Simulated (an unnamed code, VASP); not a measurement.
# Cross-check of Ti16Si30H5N16 (TiN(100) on Si(100), film 6.4 A thick) between VASP and the unnamed code

One calculation is typed for both programs; each brings its own data sets. How far apart do they land? The cell is taken from a series of runs on this material, whose earlier steps may have relaxed, scaled, displaced or heated it; both programs get it as it stands.

Method: plane waves, with VASP 6.6.1 beside it; PBE, in the unnamed code.

### 1. Starting point

The cell holds 134 atoms: 60 Si, 32 N, 32 Ti and 10 H. Cell: a = 8.647 Å, b = 8.647 Å, c = 37.415 Å, α = 90.0°, β = 90.0°, γ = 90.0°. It derives from Si. TiN(100) slab, 2 repeats (6.4 A between outer planes), strained in the plane by up to 1.7 % to a cell of 75 A^2 of Si(100) (3 repeats); H on the bottom face;, lowest layers held; starting gap 2.0 A. Of 3 lateral registries the lowest after a short relaxation was kept. Relaxed with the MACE-MP-0b2 potential. The H of the bottom face were then freed and relaxed too. Lattice constants are starting values near those of PBE. Vacuum lies along c.

### 2. VASP: single point, PBE

With cell and atoms fixed, the geometry can't cause a difference; cores, projectors, grids and the points listed under the comparison can.

Lines of VASP's logs that name or quote its potential files are left out.

File INCAR:

```
SYSTEM = Ti16Si30H5N16
PREC = Accurate
ENCUT = 520
EDIFF = 1E-06
NELM = 120
ISMEAR = -1
SIGMA = 0.025
LREAL = Auto
ALGO = Normal
GGA = PE
NBANDS = 490
LASPH = .TRUE.
LORBIT = 11
LWAVE = .FALSE.
LCHARG = .FALSE.
ISIF = 2
GGA_COMPAT = .FALSE.
```

File POSCAR:

```
Ti16Si30H5N16
1.0
    8.6472500000      0.0000000000      0.0000000000
    0.0000000000      8.6472500000      0.0000000000
    0.0000000000      0.0000000000     37.4147500000
Si N Ti H
60 32 32 10
Direct
    0.2990400000      0.3998700000      0.1974200000
    0.5037900000      0.4958500000      0.2346600000
    0.4029900000      0.6948700000      0.2713700000
    0.2043100000      0.5937400000      0.3080700000
    0.3039100000      0.3942400000      0.3446200000
    0.5044800000      0.4948200000      0.3810000000
    0.4035100000      0.6939200000      0.4176100000
    0.2037400000      0.5937400000      0.4540100000
    0.2973300000      0.3865300000      0.4896700000
    0.4923200000      0.4829400000      0.5266400000
    0.4045000000      0.6951100000      0.5601000000
    0.1871100000      0.6297000000      0.5946200000
    0.7011600000      0.5980500000      0.1985600000
    0.9012500000      0.6992700000      0.2355200000
    0.8000200000      0.8995500000      0.2714800000
    0.6032000000      0.7939400000      0.3080200000
    0.7035600000      0.5941000000      0.3444100000
    0.9030900000      0.6934900000      0.3810300000
    0.8030300000      0.8927100000      0.4177100000
    0.6029200000      0.7930600000      0.4545600000
    0.6991300000      0.5930700000      0.4916500000
    0.9096600000      0.7015500000      0.5243100000
    0.8187600000      0.8848900000      0.5668900000
    0.6379300000      0.7143900000      0.5919700000
    0.0991200000      0.8001500000      0.1979800000
    0.3036600000      0.8938500000      0.2350600000
    0.2021200000      0.0976300000      0.2709100000
    0.0039200000      0.9944300000      0.3077300000
    0.1029800000      0.7937000000      0.3443400000
    0.3016100000      0.8933400000      0.3811000000
[... 98 atom lines left out ...]
    0.0276900000      0.9467100000      0.1853100000
    0.1359700000      0.7173700000      0.1641100000
    0.4222000000      0.1429100000      0.1857200000
    0.5409900000      0.9188600000      0.1644900000
    0.9517000000      0.1255700000      0.1653400000
    0.8333400000      0.3477200000      0.1866500000
```

File KPOINTS:

```
Automatic mesh
0
Gamma
2 2 1
0 0 0
```

PAW data sets: Si, N, Ti_sv and H (PBE family, release 64).

Launch:

```sh
$ export OMP_NUM_THREADS=3
$ mpirun -np 1 vasp_std
```

Numbers of over 12 decimals in the logs are rounded to 6 here.

The program printed:

```text
[banner, memory and clock lines left out]
running    1 mpi-ranks, on    1 nodes
[...]
Offloading initialized ...    1 GPUs detected
[...]
LDA part: xc-table for (Slater+PW92), standard interpolation
 POSCAR, INCAR and KPOINTS ok, starting setup
[...]
entering main loop
       N       E                     dE             d eps       ncg     rms          rms(c)
DAV:   1     0.905374605583E+04    0.90537E+04   -0.36447E+05  4272   0.156E+03
DAV:   2     0.566604494416E+03   -0.84871E+04   -0.81214E+04  4096   0.455E+02
DAV:   3    -0.958332766281E+03   -0.15249E+04   -0.14961E+04  5792   0.176E+02
DAV:   4    -0.112826158461E+04   -0.16993E+03   -0.16903E+03  5656   0.534E+01
[...]
DAV:  45    -0.965802525005E+03   -0.16662E-05   -0.21317E-07  2752   0.946E-04    0.543E-04
DAV:  46    -0.965802526365E+03   -0.13601E-05   -0.19670E-07  2816   0.688E-04    0.495E-04
DAV:  47    -0.965802526827E+03   -0.46263E-06   -0.93274E-08  2336   0.497E-04
   1 F= -.96580253E+03 E0= -.96576832E+03  d E =-.684041E-01
```

Parts of OUTCAR (step 2):

```text
  FREE ENERGIE OF THE ION-ELECTRON SYSTEM (eV)
  ---------------------------------------------------
  free  energy   TOTEN  =      -965.8025268273 eV

  energy  without entropy=     -965.7341227734  energy(sigma->0) =     -965.76832480
```

This run has no spin polarisation, so a moment on Ti, if there is one, isn't seen.

### 3. The unnamed code: single point, PBE

The unnamed code runs on its default PAW (the set named soft_2) files.

The same cell, functional, mesh and smearing now go to the unnamed code, which takes its cutoff from its data sets.

File input.yaml:

```yaml
crystal:
  lattice:
    - [8.64725, 0.0, 0.0]
    - [0.0, 8.64725, 0.0]
    - [0.0, 0.0, 37.41475]
  atoms:
    - { symbol: Si, position: [0.29904, 0.39987, 0.19742] }
    - { symbol: Si, position: [0.50379, 0.49585, 0.23466] }
    - { symbol: Si, position: [0.40299, 0.69487, 0.27137] }
    - { symbol: Si, position: [0.20431, 0.59374, 0.30807] }
    - { symbol: Si, position: [0.30391, 0.39424, 0.34462] }
    - { symbol: Si, position: [0.50448, 0.49482, 0.381] }
    - { symbol: Si, position: [0.40351, 0.69392, 0.41761] }
    - { symbol: Si, position: [0.20374, 0.59374, 0.45401] }
    - { symbol: Si, position: [0.29733, 0.38653, 0.48967] }
    - { symbol: Si, position: [0.49232, 0.48294, 0.52664] }
    - { symbol: Si, position: [0.4045, 0.69511, 0.5601] }
    - { symbol: Si, position: [0.18711, 0.6297, 0.59462] }
    - { symbol: Si, position: [0.70116, 0.59805, 0.19856] }
    - { symbol: Si, position: [0.90125, 0.69927, 0.23552] }
    - { symbol: Si, position: [0.80002, 0.89955, 0.27148] }
    - { symbol: Si, position: [0.6032, 0.79394, 0.30802] }
    - { symbol: Si, position: [0.70356, 0.5941, 0.34441] }
    - { symbol: Si, position: [0.90309, 0.69349, 0.38103] }
    - { symbol: Si, position: [0.80303, 0.89271, 0.41771] }
    - { symbol: Si, position: [0.60292, 0.79306, 0.45456] }
    - { symbol: Si, position: [0.69913, 0.59307, 0.49165] }
    - { symbol: Si, position: [0.90966, 0.70155, 0.52431] }
    - { symbol: Si, position: [0.81876, 0.88489, 0.56689] }
    - { symbol: Si, position: [0.63793, 0.71439, 0.59197] }
    - { symbol: Si, position: [0.09912, 0.80015, 0.19798] }
    - { symbol: Si, position: [0.30366, 0.89385, 0.23506] }
    - { symbol: Si, position: [0.20212, 0.09763, 0.27091] }
    - { symbol: Si, position: [0.00392, 0.99443, 0.30773] }
    - { symbol: Si, position: [0.10298, 0.7937, 0.34434] }
    - { symbol: Si, position: [0.30161, 0.89334, 0.3811] }
    - { symbol: Si, position: [0.20383, 0.09442, 0.41759] }
    - { symbol: Si, position: [0.0016, 0.99765, 0.45388] }
    - { symbol: Si, position: [0.11, 0.80135, 0.48925] }
    - { symbol: Si, position: [0.3118, 0.90208, 0.52605] }
    - { symbol: Si, position: [0.20696, 0.09114, 0.56623] }
    - { symbol: Si, position: [0.06272, 0.90841, 0.60199] }
    - { symbol: Si, position: [0.49834, 0.99865, 0.19839] }
    - { symbol: Si, position: [0.6987, 0.09791, 0.23479] }
    - { symbol: Si, position: [0.60119, 0.29691, 0.27157] }
    - { symbol: Si, position: [0.40255, 0.19334, 0.30801] }
    - { symbol: Si, position: [0.50246, 0.99374, 0.34469] }
    - { symbol: Si, position: [0.7034, 0.09352, 0.38117] }
    - { symbol: Si, position: [0.60483, 0.29534, 0.41752] }
    - { symbol: Si, position: [0.40662, 0.19214, 0.45373] }
    - { symbol: Si, position: [0.51391, 0.99804, 0.49134] }
    - { symbol: Si, position: [0.70566, 0.09248, 0.53233] }
    - { symbol: Si, position: [0.59137, 0.29499, 0.56797] }
    - { symbol: Si, position: [0.35148, 0.25945, 0.60492] }
    - { symbol: Si, position: [0.90759, 0.20225, 0.19952] }
    - { symbol: Si, position: [0.09901, 0.30161, 0.23548] }
    - { symbol: Si, position: [0.00062, 0.49986, 0.27201] }
    - { symbol: Si, position: [0.80321, 0.39315, 0.30819] }
    - { symbol: Si, position: [0.90454, 0.19342, 0.34475] }
    - { symbol: Si, position: [0.10436, 0.29536, 0.38133] }
    - { symbol: Si, position: [0.0021, 0.4944, 0.41803] }
    - { symbol: Si, position: [0.80236, 0.39425, 0.45511] }
    - { symbol: Si, position: [0.89712, 0.19169, 0.49223] }
    - { symbol: Si, position: [0.09984, 0.28689, 0.52762] }
    - { symbol: Si, position: [0.00221, 0.49955, 0.55958] }
    - { symbol: Si, position: [0.77099, 0.4708, 0.59184] }
    - { symbol: "N", position: [0.33363, 0.20015, 0.67936] }
    - { symbol: Ti, position: [0.59094, 0.21552, 0.68705] }
    - { symbol: Ti, position: [0.33063, 0.21498, 0.74042] }
    - { symbol: "N", position: [0.57885, 0.20982, 0.73951] }
    - { symbol: "N", position: [0.32879, 0.20925, 0.7963] }
    - { symbol: Ti, position: [0.57772, 0.20885, 0.79553] }
    - { symbol: Ti, position: [0.32931, 0.21103, 0.84887] }
    - { symbol: "N", position: [0.57835, 0.20782, 0.85393] }
    - { symbol: "N", position: [0.5743, 0.45962, 0.68594] }
    - { symbol: Ti, position: [0.82756, 0.46025, 0.68668] }
    - { symbol: Ti, position: [0.57509, 0.46013, 0.74205] }
    - { symbol: "N", position: [0.82777, 0.45794, 0.74116] }
    - { symbol: "N", position: [0.5784, 0.45812, 0.79811] }
    - { symbol: Ti, position: [0.82884, 0.45962, 0.79687] }
    - { symbol: Ti, position: [0.57954, 0.45687, 0.85008] }
    - { symbol: "N", position: [0.82941, 0.45694, 0.85495] }
    - { symbol: "N", position: [0.33529, 0.71575, 0.6859] }
    - { symbol: Ti, position: [0.58235, 0.70393, 0.68658] }
    - { symbol: Ti, position: [0.33256, 0.70434, 0.74186] }
    - { symbol: "N", position: [0.57984, 0.70804, 0.74121] }
    - { symbol: "N", position: [0.32964, 0.70769, 0.79766] }
    - { symbol: Ti, position: [0.5795, 0.70746, 0.79687] }
    - { symbol: Ti, position: [0.33124, 0.70544, 0.84992] }
    - { symbol: "N", position: [0.57872, 0.70928, 0.85486] }
    - { symbol: "N", position: [0.58005, 0.96052, 0.68502] }
    - { symbol: Ti, position: [0.81744, 0.952, 0.68718] }
    - { symbol: Ti, position: [0.58008, 0.9572, 0.74214] }
    - { symbol: "N", position: [0.82977, 0.95695, 0.7395] }
    - { symbol: "N", position: [0.57947, 0.95808, 0.79808] }
    - { symbol: Ti, position: [0.83029, 0.95691, 0.79578] }
    - { symbol: Ti, position: [0.57941, 0.95959, 0.84968] }
    - { symbol: "N", position: [0.82949, 0.95886, 0.85396] }
    - { symbol: "N", position: [0.82887, 0.20591, 0.68463] }
    - { symbol: Ti, position: [0.06326, 0.21846, 0.6868] }
    - { symbol: Ti, position: [0.82827, 0.21044, 0.74214] }
    - { symbol: "N", position: [0.07866, 0.20694, 0.73888] }
    - { symbol: "N", position: [0.8287, 0.20863, 0.79803] }
    - { symbol: Ti, position: [0.08049, 0.20778, 0.79509] }
    - { symbol: Ti, position: [0.82848, 0.20932, 0.84957] }
    - { symbol: "N", position: [0.07999, 0.20701, 0.85327] }
    - { symbol: "N", position: [0.07357, 0.45288, 0.68571] }
    - { symbol: Ti, position: [0.32493, 0.47474, 0.68208] }
    - { symbol: Ti, position: [0.07928, 0.45996, 0.74206] }
    - { symbol: "N", position: [0.32836, 0.4581, 0.73883] }
    - { symbol: "N", position: [0.07897, 0.45791, 0.79774] }
    - { symbol: Ti, position: [0.32647, 0.45959, 0.79688] }
    - { symbol: Ti, position: [0.07928, 0.45984, 0.84987] }
    - { symbol: "N", position: [0.32876, 0.45756, 0.85474] }
    - { symbol: "N", position: [0.83268, 0.70731, 0.68634] }
    - { symbol: Ti, position: [0.07302, 0.69465, 0.6859] }
    - { symbol: Ti, position: [0.82837, 0.70493, 0.74267] }
    - { symbol: "N", position: [0.07893, 0.70789, 0.73995] }
    - { symbol: "N", position: [0.82934, 0.70776, 0.79831] }
    - { symbol: Ti, position: [0.0821, 0.70631, 0.79649] }
    - { symbol: Ti, position: [0.82716, 0.70734, 0.85016] }
    - { symbol: "N", position: [0.07942, 0.70955, 0.85437] }
    - { symbol: "N", position: [0.0732, 0.95903, 0.67638] }
    - { symbol: Ti, position: [0.3482, 0.94922, 0.68716] }
    - { symbol: Ti, position: [0.07817, 0.9534, 0.7417] }
    - { symbol: "N", position: [0.32944, 0.9583, 0.73913] }
    - { symbol: "N", position: [0.07949, 0.95709, 0.79666] }
    - { symbol: Ti, position: [0.32803, 0.95831, 0.79554] }
    - { symbol: Ti, position: [0.07874, 0.95585, 0.84898] }
    - { symbol: "N", position: [0.32861, 0.9591, 0.85328] }
    - { symbol: H, position: [0.33714, 0.31474, 0.16395] }
    - { symbol: H, position: [0.23026, 0.54646, 0.18399] }
    - { symbol: H, position: [0.74198, 0.51826, 0.16454] }
    - { symbol: H, position: [0.62649, 0.74334, 0.18582] }
    - { symbol: H, position: [0.02769, 0.94671, 0.18531] }
    - { symbol: H, position: [0.13597, 0.71737, 0.16411] }
    - { symbol: H, position: [0.4222, 0.14291, 0.18572] }
    - { symbol: H, position: [0.54099, 0.91886, 0.16449] }
    - { symbol: H, position: [0.9517, 0.12557, 0.16534] }
    - { symbol: H, position: [0.83334, 0.34772, 0.18665] }
kpoints:
  mp_grid: { grid: [2, 2, 1] }
hamiltonian:
  xc: pbe
scf:
  occupations: { method: fermi_dirac, width: 0.025 }
output:
  forces: true
  eigenvalues: true
```

Launch:

```sh
$ dft run input.yaml --threads 5 --pin off --max-ram 81920MiB --backend cuda --events-out ev --progress --plain --runs-dir out
```

The program printed:

```text
Engine: dft, x86_64-unknown-linux-gnu
Pseudopotentials: kind: paw
Pseudopotential: Si, paw, valence charge 4, recommended cutoff 420 eV (normal), Si.paw
Pseudopotential: N, paw, valence charge 5, recommended cutoff 420 eV (normal), N.paw
Pseudopotential: Ti, paw, valence charge 12, recommended cutoff 420 eV (normal), Ti.paw
Pseudopotential: H, paw, valence charge 1, recommended cutoff 420 eV (normal), H.paw
Functional definition: PBE
  parameter kappa = 0.804
  parameter beta = 0.066725
  exchange = pbe_x(kappa = kappa, mu = beta*pi^2/3)
  correlation = pbe_c(beta = beta)
device memory: the entry about to start is reckoned to put 35.0 GiB on a device that reports 52.7 GiB free
GPU FFT provider: cuFFT
GPU libraries: cuBLAS 13.8.2, cuFFT 12.4.0, cuSOLVER 12.3.4
Crystal: 134 atoms, lattice volume = 2797.685 Å³
Basis set: ecut = 420 eV, 54837 PW (Γ), exchange–correlation on 120×120×512 points (8 copies of the dense FFT grid, shifted against one another)
Bands: 531, of which v1, the nominal top of the filled ones, is band 397 counted from 1 (396 counted from 0)
Symmetry: 1 space group operations
Space group: P1 (ITA 1), of the structure as read, at distance tolerance 1.4e-4 Å
k-points: 4
Non-local potential: Si, projectors of the file, l = 0: 2, l = 1: 2, l = 2: 2
Non-local potential: N, projectors of the file, l = 0: 2, l = 1: 2, l = 2: 1
Non-local potential: Ti, projectors of the file, l = 0: 3, l = 1: 2, l = 2: 3, l = 3: 1
Non-local potential: H, projectors of the file, l = 0: 2, l = 1: 1
PAW form: soft (Blöchl's): semilocal exchange-correlation on the pseudo side does not see the compensation charge
PAW one-centre angular grid: Si, 110 points (default); XC on 64 Gauss nodes
PAW one-centre angular grid: N, 110 points (default); XC on 64 Gauss nodes
PAW one-centre angular grid: Ti, 590 points (default); XC on 64 Gauss nodes
PAW one-centre angular grid: H, 110 points (default); XC on 64 Gauss nodes
Initial density: superposition of atomic densities (neutral atoms: chi_scale 0, normalization atom), corrected by the library's trained network
Initial wavefunctions: pseudopotential atomic-orbital guess
GPU buffer pool allocated for 921600 grid points (all kernels)
GPU transforms: local potential and band sums: pruned to the plane-wave sphere, on 60×60×250
Functional: x = pbe(κ = 0.804, μ = 0.219515), c = pbe(β = 0.066725)
SCF iter   1: F=—  HF=-130673.568158 eV  |F-HF|=—  |Δ(HF+E_count)|=         —  Δρ=6.63e-3  dr2=4.60e1  ethr=1.77e-3  ⟨swp⟩=7.8  Hψ=10067  notcnv=0  defer=170
preconditioner: auto → LDOS  [metal: Δε(μ)=0.018 eV  Ē_g=7.747 eV  σ=0.025 eV  W_gap=0.18  n_scr=486 (ndim 8)  ℏωp=16.3 eV  f_vac=0.264  D(μ)=27.94/eV (n_scr^D=112)  β→1.0]
SCF iter   2: F=—  HF=-130673.127190 eV  |F-HF|=—  |Δ(HF+E_count)|=   4.41e-1  Δρ=5.63e-3  dr2=7.23e0  ethr=1.77e-3  ⟨swp⟩=2.5  Hψ=2555  notcnv=0  defer=389
SCF iter   3: F=—  HF=-130672.752667 eV  |F-HF|=—  |Δ(HF+E_count)|=   3.75e-1  Δρ=2.71e-3  dr2=1.57e0  ethr=9.10e-4  ⟨swp⟩=3.2  Hψ=2344  notcnv=0  defer=411
SCF iter   4: F=—  HF=-130672.702078 eV  |F-HF|=—  |Δ(HF+E_count)|=   5.06e-2  Δρ=1.16e-3  dr2=6.88e-1  ethr=1.97e-4  ⟨swp⟩=3.0  Hψ=2821  notcnv=0  defer=404
SCF iter   5: F=—  HF=-130672.666179 eV  |F-HF|=—  |Δ(HF+E_count)|=   3.59e-2  Δρ=6.81e-4  dr2=1.10e-1  ethr=8.66e-5  ⟨swp⟩=3.0  Hψ=2281  notcnv=0  defer=404
SCF iter   6: F=—  HF=-130672.658056 eV  |F-HF|=—  |Δ(HF+E_count)|=   8.12e-3  Δρ=4.56e-4  dr2=2.57e-2  ethr=1.38e-5  ⟨swp⟩=3.2  Hψ=2553  notcnv=0  defer=404
SCF iter   7: F=—  HF=-130672.652583 eV  |F-HF|=—  |Δ(HF+E_count)|=   5.47e-3  Δρ=2.70e-4  dr2=6.85e-3  ethr=3.23e-6  ⟨swp⟩=1.8  Hψ=2590  notcnv=0  defer=403
SCF iter   8: F=—  HF=-130672.655295 eV  |F-HF|=—  |Δ(HF+E_count)|=   2.71e-3  Δρ=1.39e-4  dr2=1.71e-3  ethr=8.63e-7  ⟨swp⟩=2.0  Hψ=2621  notcnv=0  defer=403
SCF iter   9: F=—  HF=-130672.652870 eV  |F-HF|=—  |Δ(HF+E_count)|=   2.43e-3  Δρ=8.40e-5  dr2=6.53e-4  ethr=2.16e-7  ⟨swp⟩=2.2  Hψ=2599  notcnv=0  defer=403
SCF iter  10: F=—  HF=-130672.651314 eV  |F-HF|=—  |Δ(HF+E_count)|=   1.56e-3  Δρ=4.15e-5  dr2=1.50e-4  ethr=8.22e-8  ⟨swp⟩=2.2  Hψ=2611  notcnv=0  defer=403
SCF iter  11: F=—  HF=-130672.651316 eV  |F-HF|=—  |Δ(HF+E_count)|=   2.06e-6  Δρ=2.29e-5  dr2=3.74e-5  ethr=1.89e-8  ⟨swp⟩=2.8  Hψ=2616  notcnv=0  defer=403
SCF iter  12: F=—  HF=-130672.653793 eV  |F-HF|=—  |Δ(HF+E_count)|=   2.48e-3  Δρ=1.54e-5  dr2=1.32e-5  ethr=4.70e-9  ⟨swp⟩=2.5  Hψ=3442  notcnv=0  defer=403
SCF iter  13: F=—  HF=-130672.653796 eV  |F-HF|=—  |Δ(HF+E_count)|=   3.08e-6  Δρ=8.36e-6  dr2=2.97e-6  ethr=1.67e-9  ⟨swp⟩=2.5  Hψ=2480  notcnv=0  defer=403
SCF iter  14: F=—  HF=-130672.653798 eV  |F-HF|=—  |Δ(HF+E_count)|=   1.90e-6  Δρ=3.97e-6  dr2=2.17e-6  ethr=3.75e-10  ⟨swp⟩=2.8  Hψ=2804  notcnv=0  defer=403
[...]
k-point 3: bands = [... 393 lower, 4.9729, 5.0088, 5.0357, 5.0866, 5.1352, 5.2245, 5.2788, 5.2878, ... 130 higher]
```

Elapsed: 8.4 s, on 1 × NVIDIA H100 80GB HBM3 with 5 threads of AMD EPYC 7R13 (Zen 3), shared host; peak memory 1.6 GiB.

Reading the cycles: dr2 is the Hartree energy of the density residual (eV), the measure of convergence; HF is the Harris–Foulkes estimate of the energy, which meets the free energy F at convergence.

### 4. Side by side

Known differences besides the potentials themselves: the cutoff is 420 eV in the unnamed code and 520 eV in VASP (PREC = Accurate, projectors in real space). Total energies have different zeros and are not compared.

Forces on 10 of the 134 atoms, those with the largest forces and the largest differences (eV/Å; atoms numbered as in POSCAR):

```
 atom        unnamed x, y, z           VASP x, y, z
 Si49   -1.014, 0.275, 0.024   -1.017, 0.282, 0.014
 Ti93   -1.151, 0.015, 0.100   -1.162, 0.016, 0.073
Ti105    1.259, 0.049, 0.064    1.275, 0.051, 0.032
Ti108    0.014, 0.046, 0.025    0.011, 0.050, 0.076
Ti109  0.917, -1.160, -0.353  0.929, -1.172, -0.376
Ti112  -0.022, -0.065, 0.029  -0.028, -0.064, 0.079
Ti113   0.399, -1.035, 0.632   0.398, -1.048, 0.616
Ti117  -0.086, 1.212, -0.111  -0.075, 1.230, -0.136
Ti120   -0.008, 0.000, 0.022   -0.005, 0.010, 0.071
Ti121  -0.996, 1.103, -0.409  -1.018, 1.121, -0.442
```

The forces differ by 9.4 meV/Å r.m.s., which is 3.5 % of the r.m.s. force of 0.266 eV/Å (both taken over all components). Where the cell holds vacuum, a pressure given here is an average over it and none of the material.

### 5. Summary of results

| Property | Result |
| --- | --- |
| r.m.s. force difference (single point, PBE) | 3.5 % of the r.m.s. force |

**Reading.** The r.m.s. force difference is 3.5 % of the r.m.s. force (single point, PBE), beyond the 3 % picked in this series as the mark of a large difference. How closely two codes agree says nothing of how well the functional describes the real material.

[Lines on the potential files, build, host, timing and source positions are cut from VASP's logs without a mark.]

[Logs are printed without paths, hosts, clocks, repeated set-up lines and the standing remarks that a program may print on its own settings, such as how far it seeks lower states.]

[Hosts, paths, dates, database ids (printed as entryN), source tags and the programs' standing remarks are cut or masked in the printed files.]

[VASP runs that did not converge can be left out without a line of their own.]
